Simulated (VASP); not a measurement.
A convergence study with VASP on MgSe (rock salt): a few settings are varied, all else stays as given below, so the limit is that of these other settings. The cell's lengths are 1 % over those of the tabulated start and one atom is moved, so it is off equilibrium.

```xyz
2
Lattice="0.0000 2.7573 2.7573 2.7573 0.0000 2.7573 2.7573 2.7573 0.0000" Properties=species:S:1:pos:R:3 pbc="T T T"
Mg     0.0000     0.0000     0.0000
Se     2.8179     2.7573     2.7573
```

The numbers are results of PBE GGA, VASP's PBE PAW potentials (set 64) (plane waves; VASP), not measurements. The last row used: 900 eV cut-off, 7×7×7 Γ-centred mesh, Gaussian smearing of 0.050 eV, potentials Mg Se_GW.

Gaps are read on the run's mesh, which can miss a band edge. Energies of different potentials or hybrids have different zeros.

```json
[
 {"setting": "ENCUT = 300, POTCAR Mg Se", "E (eV/atom)": "-3.7424", "pressure (GPa)": "-0.24", "largest force (eV/Å)": "0.123", "gap on the mesh (eV)": "1.953", "plane waves": "531"},
 {"setting": "ENCUT = 400, POTCAR Mg Se", "E (eV/atom)": "-3.7426", "pressure (GPa)": "-0.26", "largest force (eV/Å)": "0.123", "gap on the mesh (eV)": "1.953", "plane waves": "769"},
 {"setting": "ENCUT = 520, POTCAR Mg Se", "E (eV/atom)": "[?]", "pressure (GPa)": "-0.24", "largest force (eV/Å)": "0.123", "gap on the mesh (eV)": "1.952", "plane waves": "1143"},
 {"setting": "ENCUT = 700, POTCAR Mg Se", "E (eV/atom)": "-3.7428", "pressure (GPa)": "-0.24", "largest force (eV/Å)": "0.123", "gap on the mesh (eV)": "1.952", "plane waves": "1807"},
 {"setting": "ENCUT = 900, POTCAR Mg Se", "E (eV/atom)": "-3.7428", "pressure (GPa)": "-0.24", "largest force (eV/Å)": "0.123", "gap on the mesh (eV)": "1.952", "plane waves": "2637"},
 {"setting": "ENCUT = 300, POTCAR Mg_pv Se", "E (eV/atom)": "-3.5135", "pressure (GPa)": "-39.36", "largest force (eV/Å)": "0.124", "gap on the mesh (eV)": "1.936", "plane waves": "531"},
 {"setting": "ENCUT = 400, POTCAR Mg_pv Se", "E (eV/atom)": "-3.7334", "pressure (GPa)": "-2.78", "largest force (eV/Å)": "0.126", "gap on the mesh (eV)": "1.961", "plane waves": "769"},
 {"setting": "ENCUT = 520, POTCAR Mg_pv Se", "E (eV/atom)": "-3.7397", "pressure (GPa)": "-0.10", "largest force (eV/Å)": "0.126", "gap on the mesh (eV)": "1.964", "plane waves": "1143"},
 {"setting": "ENCUT = 700, POTCAR Mg_pv Se", "E (eV/atom)": "-3.7400", "pressure (GPa)": "-0.20", "largest force (eV/Å)": "0.126", "gap on the mesh (eV)": "1.964", "plane waves": "1807"},
 {"setting": "ENCUT = 900, POTCAR Mg_pv Se", "E (eV/atom)": "-3.7403", "pressure (GPa)": "-0.02", "largest force (eV/Å)": "0.126", "gap on the mesh (eV)": "1.966", "plane waves": "2637"},
 {"setting": "ENCUT = 300, POTCAR Mg_sv Se", "E (eV/atom)": "-3.9129", "pressure (GPa)": "-121.74", "largest force (eV/Å)": "0.161", "gap on the mesh (eV)": "2.914", "plane waves": "531"},
 {"setting": "ENCUT = 400, POTCAR Mg_sv Se", "E (eV/atom)": "-3.7468", "pressure (GPa)": "-22.25", "largest force (eV/Å)": "0.130", "gap on the mesh (eV)": "2.096", "plane waves": "769"},
 {"setting": "ENCUT = 520, POTCAR Mg_sv Se", "E (eV/atom)": "-3.7516", "pressure (GPa)": "-1.09", "largest force (eV/Å)": "0.126", "gap on the mesh (eV)": "1.984", "plane waves": "1143"},
 {"setting": "ENCUT = 700, POTCAR Mg_sv Se", "E (eV/atom)": "-3.7494", "pressure (GPa)": "-0.36", "largest force (eV/Å)": "0.126", "gap on the mesh (eV)": "1.979", "plane waves": "1807"},
 {"setting": "ENCUT = 900, POTCAR Mg_sv Se", "E (eV/atom)": "-3.7447", "pressure (GPa)": "-0.09", "largest force (eV/Å)": "0.125", "gap on the mesh (eV)": "1.971", "plane waves": "2637"},
 {"setting": "ENCUT = 300, POTCAR Mg Se_GW", "E (eV/atom)": "[?]", "pressure (GPa)": "-0.26", "largest force (eV/Å)": "0.123", "gap on the mesh (eV)": "1.953", "plane waves": "531"},
 {"setting": "ENCUT = 400, POTCAR Mg Se_GW", "E (eV/atom)": "-3.7439", "pressure (GPa)": "-0.27", "largest force (eV/Å)": "0.123", "gap on the mesh (eV)": "1.952", "plane waves": "769"},
 {"setting": "ENCUT = 520, POTCAR Mg Se_GW", "E (eV/atom)": "-3.7439", "pressure (GPa)": "-0.25", "largest force (eV/Å)": "0.123", "gap on the mesh (eV)": "1.952", "plane waves": "1143"},
 {"setting": "ENCUT = 700, POTCAR Mg Se_GW", "E (eV/atom)": "-3.7440", "pressure (GPa)": "-0.26", "largest force (eV/Å)": "0.123", "gap on the mesh (eV)": "1.952", "plane waves": "1807"},
 {"setting": "ENCUT = 900, POTCAR Mg Se_GW", "E (eV/atom)": "-3.7440", "pressure (GPa)": "-0.25", "largest force (eV/Å)": "0.123", "gap on the mesh (eV)": "1.952", "plane waves": "2637"}
]
```

Problem. Fill in the missing entries.

Solution. 
- ENCUT = 300, POTCAR Mg Se_GW, E (eV/atom): -3.7437
- ENCUT = 520, POTCAR Mg Se, E (eV/atom): -3.7427

Left out are rungs that failed or repeat a setting and relaxations that didn't move; long series are thinned to 24 rows.

The compound is MgSe in the rock salt structure. The cell was not relaxed at this level, it is distorted from the ideal structure.
